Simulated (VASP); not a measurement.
Calculation: PBE GGA, VASP's PBE PAW potentials (set 64) (plane waves; VASP 6.6.1).

A VASP calculation is set up with these files.

File POSCAR:
```
CdTe
1
    0.0000000000     3.1937450731     3.1937450731
    3.1937450731     0.0000000000     3.1937450731
    3.1937450731     3.1937450731     0.0000000000
Cd Te
1 1
Direct
  0.0000000000   0.0000000000   0.0000000000
  0.2500000000   0.2500000000   0.2500000000
```

### KPOINTS
```
Automatic
0
Gamma
  7 7 7
0 0 0
```

INCAR:
```
SYSTEM = CdTe
PREC = Accurate
ENCUT = 500
EDIFF = 1E-6
NELM = 100
ALGO = Normal
LREAL = .FALSE.
LASPH = .TRUE.
ISMEAR = 0
SIGMA = 0.05
GGA = PE
LMAXMIX = 4
LWAVE = .FALSE.
LCHARG = .FALSE.
IBRION = 2
ISIF = 3
NSW = 40
EDIFFG = -0.02
PSTRESS = 100
```

POTCAR, in this order: Cd Te (PBE.64 set). Program: vasp_std.

Energy and stress use the plane-wave basis of the starting cell. Unless said otherwise, spin-orbit coupling is left out, though it shifts the bands of the heavy elements here.

Question: Predict the energy per atom (σ→0), volume per atom, band gap (on the k-mesh).

Answer: 
| Property | Result |
|---|---|
| energy per atom (σ→0) | -2.248 eV/atom |
| band gap (on the k-mesh) | 1.14 eV |
| volume per atom | 30.27 Å^3/atom |

**OSZICAR**
```
...
DAV:   4    -0.449602950954E+01    0.21780E-01   -0.34358E-02   540   0.130E+00    0.533E-01
DAV:   5    -0.449528292083E+01    0.74659E-03   -0.16974E-03   563   0.496E-01    0.335E-01
DAV:   6    -0.449515027201E+01    0.13265E-03   -0.43207E-04   548   0.222E-01    0.162E-01
DAV:   7    -0.449515779923E+01   -0.75272E-05   -0.19644E-04   565   0.150E-01    0.246E-02
DAV:   8    -0.449516676455E+01   -0.89653E-05   -0.20022E-05   570   0.447E-02    0.196E-02
DAV:   9    -0.449516961980E+01   -0.28553E-05   -0.49505E-06   540   0.243E-02    0.530E-03
DAV:  10    -0.449516936150E+01    0.25830E-06   -0.14375E-06   430   0.206E-02
   3 F= -.71611848E+00 E0= -.71611848E+00  d E =-.776161E-01
```

The compound is CdTe in the zinc blende structure. This run relaxes it under an external pressure of 10 GPa, where real CdTe has already left zinc blende for denser phases, so the results are for a metastable structure. The last F and E0 in OSZICAR include the pressure–volume term; the energy per atom doesn't. Symmetry was kept, so distortions that lower it aren't found.
